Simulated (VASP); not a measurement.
# Sn3Bi (Pm-3m) in VASP: single point with PBEsol+D3(BJ)

Aim: the single point of Sn3Bi with PBEsol+D3(BJ).

Everything below comes from runs of VASP 6.6.1. Logs are shortened: lines on timing, memory, paths and dates and some standing lists are left out, and cuts for length are marked.

### Step 1. The cell of the first run

Symmetry: Pm-3m, No. 221, cubic system. Conventional cell: a = 5.836 Å, b = 5.836 Å, c = 5.836 Å, α = 90.00°, β = 90.00°, γ = 90.00°. Bi (site symmetry m-3m) has 6 Sn at 2.92 Å within 3.8 Å. Sn (site symmetry 4/mmm) has 2 Bi at 2.92 Å within 3.8 Å.

### Step 2. Single point, PBEsol+D3(BJ)

The input, INCAR:

```
ALGO = Normal
EDIFF = 1E-6
ENCUT = 500
GGA = PS
GGA_COMPAT = F
ISIF = 2
ISMEAR = -1
IVDW = 12
LASPH = T
LCHARG = F
LREAL = F
LWAVE = F
NBANDS = 36
NELM = 120
PREC = Accurate
SIGMA = 0.1
```

The input, KPOINTS:

```
k-points
0
Gamma
  4 4 4
```

The input, POSCAR:

```
Sn3Bi
1.0
    5.8362723983      0.0000000000      0.0000000000
    0.0000000000      5.8362723983      0.0000000000
    0.0000000000      0.0000000000      5.8362723983
Bi Sn
1 3
Direct
    0.0000000000      0.0000000000      0.0000000000
    0.5000000000      0.0000000000      0.0000000000
    0.0000000000      0.0000000000      0.5000000000
    0.0000000000      0.5000000000      0.0000000000
```

Potentials or basis: VASP PAW PBE potentials, release 64 (Bi_d, Sn_d).

Command:

```console
cat potpaw_PBE.64/Bi_d/POTCAR potpaw_PBE.64/Sn_d/POTCAR > POTCAR
mpirun -np 1 vasp_std > vasp.out
```

OUTCAR:

```text
EDIFF = 1E-6
   ENCUT = 500
   GGA = PS
   ISIF = 2
   ISMEAR = -1
   IVDW = 12
   LASPH = T
   LREAL = F
   NELM = 120
   PREC = Accurate
 IVDW          = 12

 ion  position               nearest neighbor table
   1  0.000  0.000  0.000-   2 2.92   3 2.92   4 2.92   3 2.92   4 2.92   2 2.92
   2  0.500  0.000  0.000-   1 2.92   1 2.92
   3  0.000  0.000  0.500-   1 2.92   1 2.92
   4  0.000  0.500  0.000-   1 2.92   1 2.92

  LATTYP: Found a simple cubic cell.
 ALAT       =     5.8362723983

  Lattice vectors:

 A1 = (   5.8362723983,   0.0000000000,   0.0000000000)
 A2 = (   0.0000000000,   5.8362723983,   0.0000000000)
 A3 = (   0.0000000000,   0.0000000000,   5.8362723983)

Analysis of symmetry for initial positions (statically):
=====================================================================
 Subroutine PRICEL returns:
 Original cell was already a primitive cell.

 Routine SETGRP: Setting up the symmetry group for a
 simple cubic supercell.

 Subroutine GETGRP returns: Found 48 space group operations
 (whereof 48 operations were pure point group operations)
 out of a pool of 48 trial point group operations.

The static configuration has the point symmetry O_h .

Analysis of symmetry for dynamics (positions and initial velocities):
=====================================================================
 Subroutine PRICEL returns:
 Original cell was already a primitive cell.

 Routine SETGRP: Setting up the symmetry group for a
 simple cubic supercell.

 Subroutine GETGRP returns: Found 48 space group operations
 (whereof 48 operations were pure point group operations)
 out of a pool of 48 trial point group operations.

The dynamic configuration has the point symmetry O_h .

 Subroutine INISYM returns: Found 48 space group operations
 (whereof 48 operations are pure point group operations),
 and found     1 'primitive' translations

----------------------------------------------------------------------------------------

                                     Primitive cell

  volume of cell :     198.7956

  direct lattice vectors                    reciprocal lattice vectors
     5.836272398  0.000000000  0.000000000     0.171342242  0.000000000  0.000000000
     0.000000000  5.836272398  0.000000000     0.000000000  0.171342242  0.000000000
     0.000000000  0.000000000  5.836272398     0.000000000  0.000000000  0.171342242

  length of vectors
     5.836272398  5.836272398  5.836272398     0.171342242  0.171342242  0.171342242

  position of ions in fractional coordinates (direct lattice)
     0.000000000  0.000000000  0.000000000
     0.500000000  0.000000000  0.000000000
     0.000000000  0.000000000  0.500000000
     0.000000000  0.500000000  0.000000000

  ion indices of the primitive-cell ions
   primitive index   ion index
                 1           1
                 2           2
                 3           3
                 4           4

----------------------------------------------------------------------------------------

 KPOINTS: k-points

Automatic generation of k-mesh.
 Grid dimensions read from file:
 generate k-points for:    4    4    4

 Generating k-lattice:

  Cartesian coordinates                     Fractional coordinates (reciprocal lattice)
     0.042835561  0.000000000  0.000000000     0.250000000  0.000000000  0.000000000
     0.000000000  0.042835561  0.000000000     0.000000000  0.250000000  0.000000000
     0.000000000  0.000000000  0.042835561     0.000000000  0.000000000  0.250000000

  Length of vectors
     0.042835561  0.042835561  0.042835561

  Shift w.r.t. Gamma in fractional coordinates (k-lattice)
     0.000000000  0.000000000  0.000000000

 Subroutine IBZKPT returns following result:
 ===========================================

 Found     10 irreducible k-points:

 Following reciprocal coordinates:
            Coordinates               Weight
  0.000000  0.000000  0.000000      1.000000
  0.250000  0.000000  0.000000      6.000000
  0.500000  0.000000  0.000000      3.000000
  0.250000  0.250000  0.000000     12.000000
  0.500000  0.250000  0.000000     12.000000
  0.500000  0.500000  0.000000      3.000000
  0.250000  0.250000  0.250000      8.000000
  0.500000  0.250000  0.250000     12.000000
  0.500000  0.500000  0.250000      6.000000
  0.500000  0.500000  0.500000      1.000000
   k-points           NKPTS =     10   k-points in BZ     NKDIM =     10   number of bands    NBANDS=     36
   number of dos      NEDOS =    301   number of ions     NIONS =      4
   total plane-waves  NPLWV = 110592
   dimension x,y,z NGX =    48 NGY =   48 NGZ =   48
   dimension x,y,z NGXF=    96 NGYF=   96 NGZF=   96
   ions per type =               1   3
   NGX,Y,Z   is equivalent  to a cutoff of  13.67, 13.67, 13.67 a.u.
   NGXF,Y,Z  is equivalent  to a cutoff of  27.35, 27.35, 27.35 a.u.
 SYSTEM =  unknown system
   PREC   = accura    normal or accurate (medium, high low for compatibility)
   ISTART =      0    job   : 0-new  1-cont  2-samecut
   ICHARG =      2    charge: 1-file 2-atom 10-const
   ISPIN  =      1    spin polarized calculation?
   LNONCOLLINEAR =      F non collinear calculations
   LSORBIT =      F    spin-orbit coupling
   LASPH  =      T    aspherical Exc in radial PAW
   ENCUT  =  500.0 eV  36.75 Ry    6.06 a.u.  10.64 10.64 10.64*2*pi/ulx,y,z
   NELM   =    120;   NELMIN=  2; NELMDL= -5     # of ELM steps
   EDIFF  = 0.1E-05   stopping-criterion for ELM
   LREAL  =      F    real-space projection
   EDIFFG = 0.1E-04   stopping-criterion for IOM
   NSW    =      0    number of steps for IOM
   IBRION =     -1    ionic relax: 0-MD 1-quasi-New 2-CG
   NFREE  =      0    steps in history (QN), initial steepest desc. (CG)
   ISIF   =      2    stress and relaxation
   ISYM   =      2    0-nonsym 1-usesym 2-fastsym
   POTIM  = 0.5000    time-step for ionic-motion
   TEBEG  =    0.0;   TEEND  =   0.0 temperature during run
   PSTRESS=    0.0 pullay stress
   NELECT =      57.0000    total number of electrons
   NUPDOWN=      -1.0000    fix difference up-down
   EMIN   =  10.00;   EMAX   =-10.00  energy-range for DOS
   EFERMI =   0.00;   METHOD = LEGACY
   ISMEAR =    -1;   SIGMA  =   0.10  broadening in eV -4-tet -1-fermi 0-gaus
   EFERMI_NEDOS =   21; number of points for ismear=-14 and -15
   IALGO  =     38    algorithm
   IMIX   =      4    mixing-type and parameters
     AMIX     =   0.40;   BMIX     =  1.00
     AMIX_MAG =   1.60;   BMIX_MAG =  1.00
  volume/ion in A,a.u.               =      49.70       335.38
  Fermi-wavevector in a.u.,A,eV,Ry     =   1.079521  2.039998 15.855747  1.165365
  Thomas-Fermi vector in A             =   2.215488
   LORBIT       =      0    0 simple, 1 ext, 2 COOP (PROOUT), +10 PAW based schemes
   GGA     = PS    functional components
   LHFCALC =     F    Hartree Fock is set to
   AEXX    =    0.0000 exact exchange contribution
   IVDW    =    12    specifies the selected vdW correction
   LEPSILON=     F    determine dielectric tensor
   LRPA    =     F    only Hartree local field effects (RPA)
 non-spin polarized calculation
  energy-cutoff  :      500.00
  volume of cell :      198.80
 maximum number of plane-waves:      5070
 NGX is ok and might be reduce to    48
   NGX = 21   NGY = 21   NGZ = 21

 number of electron      56.9999991 magnetization

 Free energy of the ion-electron system (eV)
  ---------------------------------------------------
  ext. energy  EPLUGINS =         0.00000000
  ---------------------------------------------------
  free energy    TOTEN  =       -13.11615516 eV

  energy without entropy =      -13.02474733  energy(sigma->0) =      -13.07045125

 E-fermi :   2.8470     XC(G=0):  -7.5627

 val. band max:        2.8331980344   @ k =   0.5000   0.5000   0.0000
 cond. band min:       3.1198441242   @ k =   0.5000   0.0000   0.0000
 fundamental gap:      0.2866460899
 Fermi energy:         2.8470364673

 k-point     1 :       0.0000    0.0000    0.0000
  band No.  band energies     occupation
      1     -20.7479      2.00000
      2     -20.7479      2.00000
      3     -20.6070      2.00000
      4     -20.6070      2.00000
      5     -20.6070      2.00000
      6     -19.0511      2.00000
[... 28 lines left out ...]
     35       7.2236      0.00000
     36       7.2236      0.00000

 k-point     2 :       0.2500    0.0000    0.0000
  band No.  band energies     occupation
      1     -20.7479      2.00000
      2     -20.7235      2.00000
      3     -20.6070      2.00000
      4     -20.6040      2.00000
      5     -20.6040      2.00000
      6     -19.0411      2.00000
[... 28 lines left out ...]
     35       7.3492      0.00000
     36       7.6168      0.00000

 k-point     3 :       0.5000    0.0000    0.0000
  band No.  band energies     occupation
      1     -20.7478      2.00000
      2     -20.6983      2.00000
      3     -20.6070      2.00000
      4     -20.6008      2.00000
      5     -20.6008      2.00000
      6     -19.0060      2.00000
[... 28 lines left out ...]
     35       7.5077      0.00000
     36       7.6243      0.00000

 k-point     4 :       0.2500    0.2500    0.0000
  band No.  band energies     occupation
      1     -20.7358      2.00000
      2     -20.7108      2.00000
      3     -20.6039      2.00000
      4     -20.6039      2.00000
      5     -20.6008      2.00000
      6     -19.0339      2.00000
[... 28 lines left out ...]
     35       7.6383      0.00000
     36       7.7850      0.00000

 k-point     5 :       0.5000    0.2500    0.0000
  band No.  band energies     occupation
      1     -20.7325      2.00000
      2     -20.6885      2.00000
      3     -20.6039      2.00000
      4     -20.6008      2.00000
      5     -20.5977      2.00000
      6     -19.0064      2.00000
[... 109 lines left out ...]
 k-point     8 :       0.5000    0.2500    0.2500
  band No.  band energies     occupation
      1     -20.7107      2.00000
      2     -20.6849      2.00000
      3     -20.6007      2.00000
      4     -20.5977      2.00000
      5     -20.5977      2.00000
      6     -19.0069      2.00000
[... 28 lines left out ...]
     35       6.8301      0.00000
     36       7.7721      0.00000

 k-point     9 :       0.5000    0.5000    0.2500
  band No.  band energies     occupation
      1     -20.6979      2.00000
      2     -20.6714      2.00000
      3     -20.5976      2.00000
      4     -20.5976      2.00000
      5     -20.5945      2.00000
      6     -19.0074      2.00000
[... 28 lines left out ...]
     35       5.4745      0.00000
     36       6.2786      0.00000

 k-point    10 :       0.5000    0.5000    0.5000
  band No.  band energies     occupation
      1     -20.6714      2.00000
      2     -20.6714      2.00000
      3     -20.5945      2.00000
      4     -20.5945      2.00000
      5     -20.5945      2.00000
      6     -19.0079      2.00000
[... 28 lines left out ...]
     35       5.4948      0.00000
     36       5.4948      0.00000

------------------------ aborting loop because EDIFF is reached ----------------------------------------

 Edisp (eV)   -1.16775

 E8    (eV) :    -0.8204

  FORCE on cell =-STRESS in cart. coord.  units (eV):
  Direction    XX          YY          ZZ          XY          YZ          ZX
  --------------------------------------------------------------------------------------
  -------------------------------------------------------------------------------------
  Total      -0.00851    -0.00851    -0.00851     0.00000     0.00000    -0.00000
  in kB      -0.06856    -0.06856    -0.06856     0.00000     0.00000    -0.00000
  external pressure =       -0.07 kB  Pullay stress =        0.00 kB

 VOLUME and BASIS-vectors are now :
 -----------------------------------------------------------------------------
  energy-cutoff  :      500.00
  volume of cell :      198.80
      direct lattice vectors                 reciprocal lattice vectors
     5.836272398  0.000000000  0.000000000     0.171342242  0.000000000  0.000000000
     0.000000000  5.836272398  0.000000000     0.000000000  0.171342242  0.000000000
     0.000000000  0.000000000  5.836272398     0.000000000  0.000000000  0.171342242

 POSITION                                       TOTAL-FORCE (eV/Angst)
 -----------------------------------------------------------------------------------
      0.00000      0.00000      0.00000         0.000000      0.000000      0.000000
      2.91814      0.00000      0.00000         0.000000      0.000000      0.000000
      0.00000      0.00000      2.91814         0.000000      0.000000      0.000000
      0.00000      2.91814      0.00000         0.000000      0.000000      0.000000
 -----------------------------------------------------------------------------------
    total drift:                                0.000000      0.000000      0.000000

  FREE ENERGIE OF THE ION-ELECTRON SYSTEM (eV)
  ---------------------------------------------------
  free  energy   TOTEN  =       -14.2839055162 eV

  energy  without entropy=      -14.1924976813  energy(sigma->0) =      -14.23820160
```

Wall time 48 s (1 thread of Intel Xeon (Emerald Rapids), shared host); peak memory 0.35 GiB.

Results:

- Free energy: -14.2839 eV
- Pressure: 0.0 GPa
- Band gap on the k mesh: zero (an odd number of electrons rules out a gap without spin polarisation)
- Dispersion energy per atom: -0.292 eV

Levels at points of the mesh, in eV from the Fermi level:
| k point | band 24 | band 25 | band 26 | band 27 | band 28 | band 29 | band 30 | band 31 | band 32 | band 33 |
| --- | --- | --- | --- | --- | --- | --- | --- | --- | --- | --- |
| (0.00, 0.00, 0.00) | -5.66 | -4.51 | -4.51 | -4.51 | 0.90 | 0.90 | 0.90 | 0.92 | 0.92 | 0.92 |
| (0.50, 0.00, 0.00) | -5.85 | -4.33 | -4.33 | -0.58 | -0.11 | -0.11 | 0.27 | 0.98 | 0.98 | 1.20 |
| (0.50, 0.50, 0.00) | -6.04 | -4.14 | -1.85 | -0.18 | -0.18 | -0.01 | -0.01 | 1.16 | 1.25 | 1.25 |
| (0.50, 0.50, 0.50) | -7.74 | -1.73 | -1.73 | -1.73 | 0.97 | 0.97 | 0.97 | 1.21 | 1.21 | 1.88 |

Caveat: three body term missing; the PAW data sets were made with another functional, which shifts forces and pressure a little; spin-orbit coupling is left out, which moves the levels of the heavy elements.

The gap in the log of VASP goes by the Fermi energy; the results here count the filled bands.